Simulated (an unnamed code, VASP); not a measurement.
# SnGe7: VASP beside the unnamed code, part 2 of 2

One calculation is typed for both programs; each brings its own data sets. How far apart do they land? The cell is generated by rule, not measured, and may not be a known phase. The cell is taken from a series of runs on this material, whose earlier steps may have relaxed, scaled, displaced or heated it; both programs get it as it stands.

VASP 6.6.1 and the unnamed code.

So far: The starting structure; VASP: relaxation of cell and atoms, PBEsol.

The structure was built from a prototype and need not be the compound's stable phase.

### Step 3. The unnamed code: relaxation of cell and atoms, PBEsol

Level of this step: the unnamed code beside VASP: Kohn-Sham DFT, plane waves, PBEsol (unnamed code).

The unnamed code runs on its PAW soft_1 files.

The same cell, functional, mesh and smearing now go to the unnamed code, which takes its cutoff from its data sets.

input.yaml

```yaml
crystal:
  lattice:
    - [5.7912278651, 0.0, 0.0]
    - [0.0, 5.7912278651, 0.0]
    - [0.0, 0.0, 5.7912278651]
  atoms:
    - { symbol: Ge, position: [0.5, 0.5, 0.0] }
    - { symbol: Ge, position: [0.5, 0.0, 0.5] }
    - { symbol: Ge, position: [0.0, 0.5, 0.5] }
    - { symbol: Ge, position: [0.2584672022, 0.2584672022, 0.2584672022] }
    - { symbol: Ge, position: [0.7415327978, 0.7415327978, 0.2584672022] }
    - { symbol: Ge, position: [0.7415327978, 0.2584672022, 0.7415327978] }
    - { symbol: Ge, position: [0.2584672022, 0.7415327978, 0.7415327978] }
    - { symbol: Sn, position: [0.0, 0.0, 0.0] }
kpoints:
  mp_grid: { grid: [6, 6, 6] }
hamiltonian:
  xc: pbesol
  pseudopotentials: { kind: paw, paw: { folder: soft_1 }, xc_functional: pbe }
scf:
  occupations: { method: gaussian, width: 0.02 }
output:
  forces: true
  stress: true
  eigenvalues: true
relax:
  adjacent_minimum: "off"
  f_tol: 0.001
  max_steps: 60
  cell: { stress_tol: 0.01 }
```

Command:

```console
$ dft run input.yaml --threads 8 --pin off --max-ram 16384MiB --backend cpu --events-out ev --progress --plain --runs-dir out
```

Numbers of over 12 decimals in the logs are rounded to 6 here.

Log:

```text
Engine: dft, aarch64-unknown-linux-gnu
Pseudopotentials: kind: paw
Pseudopotential: Ge, paw, valence charge 14, recommended cutoff 420 eV (normal), soft_1/Ge.paw
Pseudopotential: Sn, paw, valence charge 14, recommended cutoff 420 eV (normal), soft_1/Sn.paw
Functional definition: PBEsol
  exchange = pbesol_x
  correlation = pbesol_c
Crystal: 8 atoms, lattice volume = 194.228 Å³
Basis set: ecut = 420 eV, 3791 PW (Γ), exchange–correlation on 80×80×80 points (8 copies of the dense FFT grid, shifted against one another)
Bands: 68, of which v1, the nominal top of the filled ones, is band 56 counted from 1 (55 counted from 0)
Symmetry: 24 space group operations
Space group: P-43m (ITA 215), of the structure as read, at distance tolerance 5.8e-5 Å
k-points: 20 of 216 (time reversal used)
Non-local potential: Ge, projectors of the file, l = 0: 2, l = 1: 2, l = 2: 3, l = 3: 1
Non-local potential: Sn, projectors of the file, l = 0: 2, l = 1: 2, l = 2: 2, l = 3: 1
PAW form: soft (Blöchl's): semilocal exchange-correlation on the pseudo side does not see the compensation charge
PAW frozen core: Ge, regenerated for the run's functional, and the local potential with it (the file was generated under x = pbe(κ = 0.804, μ = 0.219515), c = pbe(β = 0.066725))
PAW frozen core: Sn, regenerated for the run's functional, and the local potential with it (the file was generated under x = pbe(κ = 0.804, μ = 0.219515), c = pbe(β = 0.066725))
PAW one-centre angular grid: Ge, 590 points (default); XC on 64 Gauss nodes
PAW one-centre angular grid: Sn, 590 points (default); XC on 64 Gauss nodes
Initial density: superposition of atomic densities (chi_scale 0.1, normalization cell, long waves kept (reshape's long-wave potential 0.00 eV rms))
Initial wavefunctions: pseudopotential atomic-orbital guess
Functional: x = pbesol(κ = 0.804, μ = 0.123457), c = pbesol(β = 0.046)
SCF iter   1: F=—  HF=-35724.386480 eV  |F-HF|=—  |Δ(HF+E_count)|=         —  Δρ=3.24e-2  dr2=1.72e0  ethr=3.10e-3  ⟨swp⟩=6.2  Hψ=5018  notcnv=0  defer=2
preconditioner: auto → Resta (q_TF=auto, 2.489 Å⁻¹)  ε∞=2.6  [insulator: Δε(μ)=0.130 eV  Ē_g=21.952 eV  σ=0.020 eV  W_gap=0.69  n_scr=56 (ndim 8)  ℏωp=28.2 eV  f_vac=0.000  D(μ)=0.83/eV (n_scr^D=0)  ε∞_Penn≈2.6]
SCF iter   2: F=—  HF=-35724.196125 eV  |F-HF|=—  |Δ(HF+E_count)|=   1.90e-1  Δρ=1.88e-2  dr2=6.01e-1  ethr=1.53e-3  ⟨swp⟩=2.0  Hψ=1693  notcnv=0  defer=113
SCF iter   3: F=—  HF=-35724.099489 eV  |F-HF|=—  |Δ(HF+E_count)|=   9.66e-2  Δρ=1.59e-3  dr2=5.23e-3  ethr=5.36e-4  ⟨swp⟩=2.1  Hψ=1682  notcnv=0  defer=122
SCF iter   4: F=—  HF=-35724.098439 eV  |F-HF|=—  |Δ(HF+E_count)|=   1.05e-3  Δρ=9.90e-4  dr2=1.83e-3  ethr=4.67e-6  ⟨swp⟩=2.0  Hψ=2476  notcnv=0  defer=122
SCF iter   5: F=—  HF=-35724.099660 eV  |F-HF|=—  |Δ(HF+E_count)|=   1.22e-3  Δρ=2.85e-4  dr2=2.02e-4  ethr=1.64e-6  ⟨swp⟩=2.0  Hψ=2464  notcnv=0  defer=122
SCF iter   6: F=—  HF=-35724.099879 eV  |F-HF|=—  |Δ(HF+E_count)|=   2.19e-4  Δρ=9.30e-5  dr2=1.59e-5  ethr=1.81e-7  ⟨swp⟩=2.0  Hψ=2359  notcnv=0  defer=122
SCF iter   7: F=—  HF=-35724.099888 eV  |F-HF|=—  |Δ(HF+E_count)|=   8.75e-6  Δρ=2.83e-5  dr2=1.05e-6  ethr=1.42e-8  ⟨swp⟩=2.0  Hψ=2403  notcnv=0  defer=122
SCF iter   8: F=-35724.099889 eV  HF=-35724.099889 eV  |F-HF|=4.64e-8  |Δ(HF+E_count)|=   1.66e-6  Δρ=7.02e-6  dr2=9.61e-8  ethr=8.93e-11  ⟨swp⟩=11.6  Hψ=6817  notcnv=0
SCF 1 converged in 8 iterations: F = -35724.099889 eV  dr2 = 9.61e-8
  greatest PAW one-centre occupation: 0.998 electrons in one spin orbital (limit 2), on the Ge atom at site 1 (counted from 0), in its partial waves of l = 2
relax step   1: F+E_penalty+E_count = -35724.09988932 eV  Δ(F+E_penalty+E_count) = +0.000e0 eV  max|allowed force component| = 1.953e-4 eV/Å  Δτ_max = 0.0000 Å  P = -0.002 GPa  Ω = 194.228 Å³  (8 SCF iters, dr2 threshold 1.00e-7 eV, accepted)
Initial density: handed on by an earlier stage of this run
Initial wavefunctions: pseudopotential atomic-orbital guess (no wavefunctions were taken with the density)
iter 1 solved again at ethr=2.01e-7 eV; its pass at ethr=3.10e-3 eV (dr2=2.25e-4 eV) is discarded
SCF iter   1: F=—  HF=-35724.099883 eV  |F-HF|=—  |Δ(HF+E_count)|=         —  Δρ=7.09e-6  dr2=1.14e-7  ethr=2.01e-7  ⟨swp⟩=3.1  Hψ=8338  notcnv=0
eigensolver tolerance schedule: the retry pair's looser diagonalisation over-reported the residual by 1979.03 of it (diagonalisation noise at 0.15 of the residual, at the tolerance the schedule requests for it); recorded, not acted on — ethr = c·dr2/N_el stays at c = 1.0e-1
preconditioner: auto → Resta (q_TF=auto, 2.489 Å⁻¹)  ε∞=2.6  [insulator: Δε(μ)=0.159 eV  Ē_g=22.096 eV  σ=0.020 eV  W_gap=0.92  n_scr=56 (ndim 8)  ℏωp=28.2 eV  f_vac=0.062  D(μ)=1.20/eV (n_scr^D=0)  ε∞_Penn≈2.6]
SCF iter   2: F=—  HF=-35724.099889 eV  |F-HF|=—  |Δ(HF+E_count)|=   6.49e-6  Δρ=3.86e-6  dr2=1.79e-8  ethr=1.02e-10  ⟨swp⟩=3.3  Hψ=3112  notcnv=0
SCF iter   3: F=—  HF=-35724.099889 eV  |F-HF|=—  |Δ(HF+E_count)|=   4.16e-8  Δρ=1.96e-6  dr2=5.23e-9  ethr=1.60e-11  ⟨swp⟩=2.0  Hψ=2481  notcnv=0
SCF iter   4: F=—  HF=-35724.099889 eV  |F-HF|=—  |Δ(HF+E_count)|=   1.80e-8  Δρ=6.94e-7  dr2=8.89e-10  ethr=4.67e-12  ⟨swp⟩=2.0  Hψ=2181  notcnv=0
SCF iter   5: F=—  HF=-35724.099889 eV  |F-HF|=—  |Δ(HF+E_count)|=   2.95e-9  Δρ=1.68e-7  dr2=5.40e-11  ethr=1.00e-12  ⟨swp⟩=3.0  Hψ=2405  notcnv=0
SCF iter   6: F=—  HF=-35724.099889 eV  |F-HF|=—  |Δ(HF+E_count)|=  3.64e-11  Δρ=4.35e-8  dr2=5.21e-12  ethr=1.00e-12  ⟨swp⟩=1.0  Hψ=1360  notcnv=0
SCF iter   7: F=-35724.099889 eV  HF=-35724.099889 eV  |F-HF|=1.46e-11  |Δ(HF+E_count)|=  7.28e-12  Δρ=1.69e-8  dr2=4.07e-13  ethr=1.00e-12  ⟨swp⟩=5.6  Hψ=5176  notcnv=0
SCF 2 converged in 7 iterations: F = -35724.099889 eV  dr2 = 4.07e-13
  greatest PAW one-centre occupation: 0.998 electrons in one spin orbital (limit 2), on the Ge atom at site 0 (counted from 0), in its partial waves of l = 2
relax step   2: F+E_penalty+E_count = -35724.09988939 eV  Δ(F+E_penalty+E_count) = -7.117e-8 eV  max|allowed force component| = 1.812e-4 eV/Å  Δτ_max = 0.0000 Å  P = -0.002 GPa  Ω = 194.228 Å³  stress off target by 1.80e-3 GPa  SCF on the basis re-selected at this cell (its energy is not comparable with the rows above)  (7 SCF iters)
basis re-selected at this cell: Δ(F+E_penalty+E_count) = -7.117e-8 eV, ΔP = -0.000 GPa vs the last step (what re-selecting the basis moved, of the pressure what is left beyond the Pulay correction that the steps carried, after the strain that the cell walked since its last selection, with what the two solves' SCF thresholds leave and, on support functions, any second-order correction that the steps lacked; it is no m [...]
SCF converged after 7 iterations
Free energy (F): -35724.099889 eV
Harris-Foulkes:  -35724.099889 eV  (|F-HF|=1.46e-11)
Internal energy: -35724.099648 eV  (E = F + TS)
E sigma→0 (E₀):  -35724.099769 eV
Entropy (-TS):   -0.000241 eV (-0.030 meV/atom)
Fermi energy:    8.078346 eV
--- Per-component energies (eV) ---
  E_band       = -1201.689862
  E_kinetic    = 817.665669
  E_local      = -17229.478171  (includes V_loc(G=0)·N_el)
  E_nonlocal   = 1680.866939
  E_hartree    = 8213.964790
  E_xc         = -621.835329
  E_vxc        = -535.833653  (∫ρ·V_xc dr)
  E_paw        = -18101.377440  (= ΣΔE_a)
  E_vpaw       = -2362.840647  (= ΣTr[D̂ρ^β])
  E_aug_tail   = 0.000396  (compensation charges beyond the density's cutoff)
  E_ewald      = -10490.616908
  E_core_change = 6.710404  (= ΣΔE_core)
  E_smearing   = -0.000241  (= −TS)
  E_closure    = -0.000000  (closes the sum)
  Σ components = -35724.099889   (vs F -35724.099889, Δ=0.00e0)
--- Forces (eV/Å), atoms counted from 1 ---
  atom   1  Ge    -0.00000000     0.00000000     0.00000000
  atom   2  Ge    -0.00000000     0.00000000    -0.00000000
  atom   3  Ge    -0.00000000     0.00000000    -0.00000000
  atom   4  Ge     0.00018124     0.00018124     0.00018124
  atom   5  Ge    -0.00018124    -0.00018124     0.00018124
  atom   6  Ge    -0.00018124     0.00018124    -0.00018124
  atom   7  Ge     0.00018124    -0.00018124    -0.00018124
  atom   8  Sn    -0.00000000     0.00000000    -0.00000000
  max |Σ_I F_I| component: 2.89e-17 eV/Å
--- Stress (GPa, compression-positive) ---
       -0.001804      -0.000000      -0.000000
        0.000000      -0.001804      -0.000000
       -0.000000      -0.000000      -0.001804
  P = ⅓ Tr σ = -0.0018 GPa (-0.018 kbar)
--- Band table (eV; the first three rows and the last of 20) ---
  k-point 0: bands = [... 52 lower, 5.2839, 7.6518, 8.2179, 8.2179, 8.2179, 8.8016, 8.8016, 8.8016, ... 8 higher]
  k-point 1: bands = [... 52 lower, 5.3475, 6.5105, 7.7789, 7.7789, 8.6763, 8.9968, 9.3411, 9.3411, ... 8 higher]
  k-point 2: bands = [... 52 lower, 5.6674, 5.6674, 7.0028, 7.0028, 8.7710, 9.5617, 10.0135, 10.5041, ... 8 higher]
  k-point 19: bands = [... 52 lower, 6.7225, 7.1600, 7.1600, 7.1600, 8.0005, 8.0005, 8.0005, 8.7882, ... 8 higher]
--- Relaxed structure (1 steps of the walk, 1 accepted, 1 SCFs on fresh bases) ---
  F+E_penalty+E_count = -35724.09988939 eV   max|allowed force component| = 1.812e-4 eV/Å   (the final SCF, on the basis selected at the relaxed cell)
  cell:  # Å, volume = 194.2281 Å³
    - [5.7912278651, 0.0, 0.0]
    - [0.0, 5.7912278651, 0.0]
    - [0.0, 0.0, 5.7912278651]
  atoms:
    - { symbol: Ge, position: [0.500000, 0.500000, 0.0] }
    - { symbol: Ge, position: [0.500000, 0.0, 0.500000] }
    - { symbol: Ge, position: [0.0, 0.500000, 0.500000] }
    - { symbol: Ge, position: [0.2584672022, 0.2584672022, 0.2584672022] }
    - { symbol: Ge, position: [0.741533, 0.741533, 0.2584672022] }
    - { symbol: Ge, position: [0.741533, 0.2584672022, 0.741533] }
    - { symbol: Ge, position: [0.2584672022, 0.741533, 0.741533] }
    - { symbol: Sn, position: [0.0, 0.0, 0.0] }
```

Run time: 15 s. Hardware: 8 threads of Arm Neoverse N1, shared host; peak memory 0.88 GiB.

### Step 4. Side by side

Known differences besides the potentials themselves: the cutoff is 420 eV in the unnamed code and 500 eV in VASP; the unnamed code makes its cores anew for this functional, VASP keeps those of its PBE data sets; the unnamed code adds a Pulay correction to the stress that steers its cell, VASP none. Total energies have different zeros and are not compared.

The two programs side by side:

```csv
quantity,unnamed code,VASP,difference
volume (Å³),194.23,193.70,+0.27 %
"edge a after relaxation, in the typed setting (Å)",5.791,5.786,+0.09 %
```

### Step 5. Outcome

| Item | Value |
| --- | --- |
| difference in volume (relaxation of cell and atoms, PBEsol) | 0.27 % |

**Reading.** The difference in volume is 0.27 % (relaxation of cell and atoms, PBEsol), within the 1.2 % picked in this series as the mark of a large difference, as far as the stopping tolerances let one tell. How closely two codes agree says nothing of how well the functional describes the real material.

[Lines on the potential files, build, host, timing and source positions are cut from VASP's logs without a mark.]

[Logs are printed without paths, hosts, clocks, repeated set-up lines and the standing remarks that a program may print on its own settings, such as how far it seeks lower states.]

[Hosts, paths, dates, database ids (printed as entryN), source tags and the programs' standing remarks are cut or masked in the printed files.]

[VASP runs that did not converge can be left out without a line of their own.]
